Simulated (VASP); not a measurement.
OSZICAR of a VASP run on SiO₂ (rutile):

OSZICAR:
```
...
RMM:  10    -0.116460612673E+03   -0.34015E-05    0.25548E-05  1320   0.853E-03
RMM:  11    -0.116460606360E+03    0.63126E-05    0.53244E-05  1289   0.850E-03
 Linear response G [H, r] |phi>, progress :
  Direction:   2
       N       E                     dE             d eps       ncg     rms
RMM:   1    -0.140178549655E+03   -0.14018E+03    0.42114E+01  2773   0.110E+02
RMM:   2    -0.113133513547E+03    0.27045E+02   -0.12574E+01  2014   0.262E+01
RMM:   3    -0.113238731538E+03   -0.10522E+00   -0.19561E-01  2030   0.280E+00
RMM:   4    -0.113241992583E+03   -0.32610E-02   -0.38172E-03  2116   0.369E-01
RMM:   5    -0.113242063177E+03   -0.70594E-04   -0.21497E-04  2142   0.603E-02
RMM:   6    -0.113242068048E+03   -0.48708E-05   -0.76457E-05  2143   0.160E-02
RMM:   7    -0.113242067942E+03    0.10607E-06   -0.71782E-05  2116   0.102E-02
RMM:   8    -0.113242067705E+03    0.23680E-06   -0.77459E-05  1780   0.925E-03
RMM:   9    -0.113242069024E+03   -0.13184E-05   -0.11041E-04  1455   0.912E-03
RMM:  10    -0.113242071681E+03   -0.26576E-05   -0.23702E-04  1300   0.909E-03
RMM:  11    -0.113242067786E+03    0.38950E-05   -0.27520E-04  1291   0.907E-03
 Linear response G [H, r] |phi>, progress :
  Direction:   3
       N       E                     dE             d eps       ncg     rms
RMM:   1    -0.134276635736E+03   -0.13428E+03    0.33397E+01  2587   0.105E+02
RMM:   2    -0.114120821044E+03    0.20156E+02   -0.91191E+00  1944   0.220E+01
RMM:   3    -0.114171855523E+03   -0.51034E-01   -0.12617E-01  1986   0.236E+00
RMM:   4    -0.114173215270E+03   -0.13597E-02   -0.24735E-03  2069   0.314E-01
RMM:   5    -0.114173237919E+03   -0.22650E-04   -0.12996E-04  2077   0.501E-02
RMM:   6    -0.114173239248E+03   -0.13285E-05   -0.64222E-05  2091   0.133E-02
RMM:   7    -0.114173239292E+03   -0.44084E-07   -0.63321E-05  1982   0.852E-03
RMM:   8    -0.114173239840E+03   -0.54854E-06   -0.72722E-05  1648   0.782E-03
RMM:   9    -0.114173240055E+03   -0.21444E-06   -0.77359E-05  1381   0.771E-03
RMM:  10    -0.114173240312E+03   -0.25719E-06   -0.80749E-05  1248   0.771E-03
RMM:  11    -0.114173240294E+03    0.17752E-07   -0.11130E-04  1232   0.769E-03
 Linear response to external field (no local field effect), progress :
  Direction:   1
       N       E                     dE             d eps       ncg     rms          rms(c)
RMM:   1    -0.323002725343E+00   -0.32300E+00   -0.85388E-01  2074   0.318E+00
RMM:   2    -0.324547347492E+00   -0.15446E-02   -0.66250E-03  2032   0.488E-01
RMM:   3    -0.324621718763E+00   -0.74371E-04   -0.95598E-05  2115   0.492E-02
RMM:   4    -0.324623890792E+00   -0.21720E-05   -0.27007E-06  2121   0.699E-03
RMM:   5    -0.324623951133E+00   -0.60342E-07   -0.29184E-07  2033   0.147E-03
RMM:   6    -0.324623954203E+00   -0.30698E-08   -0.19768E-07  1491   0.647E-04
RMM:   7    -0.324623954195E+00    0.76372E-11   -0.19306E-07  1160   0.534E-04
RMM:   8    -0.324623954276E+00   -0.80359E-10   -0.19252E-07  1060   0.520E-04
RMM:   9    -0.324623954366E+00   -0.90127E-10   -0.18088E-07  1041   0.519E-04
RMM:  10    -0.324623954188E+00    0.17831E-09   -0.19598E-07  1034   0.519E-04
 Linear response to external field (no local field effect), progress :
  Direction:   2
       N       E                     dE             d eps       ncg     rms          rms(c)
RMM:   1    -0.301696278303E+00   -0.30170E+00   -0.81860E-01  2102   0.312E+00
RMM:   2    -0.304150428646E+00   -0.24542E-02   -0.70404E-03  2019   0.477E-01
RMM:   3    -0.304253310180E+00   -0.10288E-03   -0.12609E-04  2089   0.506E-02
RMM:   4    -0.304256554435E+00   -0.32443E-05   -0.37677E-06  2109   0.737E-03
RMM:   5    -0.304256651791E+00   -0.97356E-07   -0.40701E-07  2012   0.158E-03
RMM:   6    -0.304256657633E+00   -0.58422E-08   -0.27644E-07  1459   0.699E-04
RMM:   7    -0.304256657505E+00    0.12849E-09   -0.26687E-07  1143   0.573E-04
RMM:   8    -0.304256657630E+00   -0.12557E-09   -0.26802E-07  1063   0.556E-04
RMM:   9    -0.304256657155E+00    0.47519E-09   -0.27448E-07  1032   0.554E-04
RMM:  10    -0.304256657276E+00   -0.12065E-09   -0.18383E-07  1015   0.554E-04
 Linear response to external field (no local field effect), progress :
  Direction:   3
       N       E                     dE             d eps       ncg     rms          rms(c)
RMM:   1    -0.342716036423E+00   -0.34272E+00   -0.96014E-01  1974   0.325E+00
RMM:   2    -0.342130511393E+00    0.58553E-03   -0.64663E-03  1995   0.468E-01
RMM:   3    -0.342193360958E+00   -0.62850E-04   -0.92631E-05  2040   0.468E-02
RMM:   4    -0.342195128706E+00   -0.17677E-05   -0.23529E-06  2083   0.661E-03
RMM:   5    -0.342195171847E+00   -0.43141E-07   -0.30384E-07  1886   0.137E-03
RMM:   6    -0.342195174746E+00   -0.28986E-08   -0.24139E-07  1412   0.597E-04
RMM:   7    -0.342195174489E+00    0.25665E-09   -0.23588E-07  1098   0.488E-04
RMM:   8    -0.342195174527E+00   -0.38488E-10   -0.23958E-07   976   0.477E-04
RMM:   9    -0.342195173496E+00    0.10311E-08   -0.23697E-07   961   0.476E-04
RMM:  10    -0.342195175861E+00   -0.23649E-08   -0.27072E-07   947   0.476E-04
 Linear response to external field, progress :
  Direction:   1
       N       E                     dE             d eps       ncg     rms          rms(c)
RMM:   1    -0.312349543200E+00   -0.31235E+00   -0.83624E-01  3137   0.315E+00
RMM:   2    -0.314348918562E+00   -0.19994E-02   -0.68292E-03  3037   0.482E-01    0.999E-01
RMM:   3    -0.306976571505E+00    0.73723E-02   -0.94528E-03  3078   0.622E-01    0.573E-01
RMM:   4    -0.312935562007E+00   -0.59590E-02   -0.37533E-03  3076   0.449E-01    0.129E-01
RMM:   5    -0.316796147612E+00   -0.38606E-02   -0.30900E-04  3158   0.127E-01    0.260E-02
RMM:   6    -0.317122507324E+00   -0.32636E-03   -0.38801E-05  3082   0.410E-02    0.368E-03
RMM:   7    -0.317219795687E+00   -0.97288E-04   -0.13697E-06  3199   0.805E-03    0.242E-03
RMM:   8    -0.317237393430E+00   -0.17598E-04   -0.29243E-07  3200   0.201E-03    0.295E-04
RMM:   9    -0.317237255925E+00    0.13750E-06   -0.24121E-07  3147   0.928E-04    0.954E-05
RMM:  10    -0.317237521778E+00   -0.26585E-06   -0.30303E-07  2573   0.574E-04    0.190E-05
RMM:  11    -0.317237756666E+00   -0.23489E-06   -0.33913E-07  1590   0.521E-04    0.633E-06
 Linear response to external field, progress :
  Direction:   2
       N       E                     dE             d eps       ncg     rms          rms(c)
RMM:   1    -0.312349460446E+00   -0.31235E+00   -0.83624E-01  3137   0.315E+00
RMM:   2    -0.314348825974E+00   -0.19994E-02   -0.68359E-03  3040   0.482E-01    0.999E-01
RMM:   3    -0.306976304871E+00    0.73725E-02   -0.94455E-03  3076   0.622E-01    0.573E-01
RMM:   4    -0.312935293317E+00   -0.59590E-02   -0.37494E-03  3075   0.449E-01    0.129E-01
RMM:   5    -0.316796205480E+00   -0.38609E-02   -0.30911E-04  3160   0.127E-01    0.260E-02
RMM:   6    -0.317122329595E+00   -0.32612E-03   -0.38924E-05  3077   0.410E-02    0.368E-03
RMM:   7    -0.317219718115E+00   -0.97389E-04   -0.14397E-06  3206   0.805E-03    0.242E-03
RMM:   8    -0.317237320809E+00   -0.17603E-04   -0.35895E-07  3202   0.201E-03    0.295E-04
RMM:   9    -0.317237171476E+00    0.14933E-06   -0.30136E-07  3141   0.930E-04    0.953E-05
RMM:  10    -0.317237444963E+00   -0.27349E-06   -0.31507E-07  2567   0.575E-04    0.189E-05
RMM:  11    -0.317237681519E+00   -0.23656E-06   -0.30785E-07  1595   0.523E-04    0.629E-06
 Linear response to external field, progress :
  Direction:   3
       N       E                     dE             d eps       ncg     rms          rms(c)
RMM:   1    -0.342716036423E+00   -0.34272E+00   -0.96014E-01  1974   0.325E+00
RMM:   2    -0.342130508040E+00    0.58553E-03   -0.64662E-03  1989   0.468E-01    0.106E+00
RMM:   3    -0.331642232472E+00    0.10488E-01   -0.71625E-03  1889   0.563E-01    0.609E-01
RMM:   4    -0.340675639282E+00   -0.90334E-02   -0.11094E-02  1986   0.695E-01    0.545E-02
RMM:   5    -0.341580620698E+00   -0.90498E-03   -0.16158E-04  2025   0.104E-01    0.110E-02
RMM:   6    -0.341694360382E+00   -0.11374E-03   -0.22387E-06  2090   0.108E-02    0.541E-03
RMM:   7    -0.341750300923E+00   -0.55941E-04   -0.38752E-07  2101   0.323E-03    0.323E-04
RMM:   8    -0.341759828894E+00   -0.95280E-05   -0.22550E-07  2090   0.839E-04    0.128E-04
RMM:   9    -0.341760489427E+00   -0.66053E-06   -0.24557E-07  1727   0.556E-04    0.172E-05
RMM:  10    -0.341760588046E+00   -0.98619E-07   -0.24584E-07   972   0.464E-04    0.727E-06
```

Problem. Which electronic solver shows in the log?

Solution. The lines are labelled RMM, the iterative solver of the linear-response equations. They don't tell the ground state's solver: the INCAR had ALGO = Normal, which is blocked Davidson.

Problem. Did the run converge, and is the last E in the log the crystal's total energy?

Solution. The run converged. The last E isn't the total energy, but belongs to the linear response to an external field. The settings were EDIFF = 1E-8, NELM = 100 (LDA (Ceperley-Alder, Perdew-Zunger), plane waves, VASP's LDA PAW potentials (set 64)).

The compound is SiO2 in the rutile structure, stishovite, a high-pressure form. It was relaxed first.
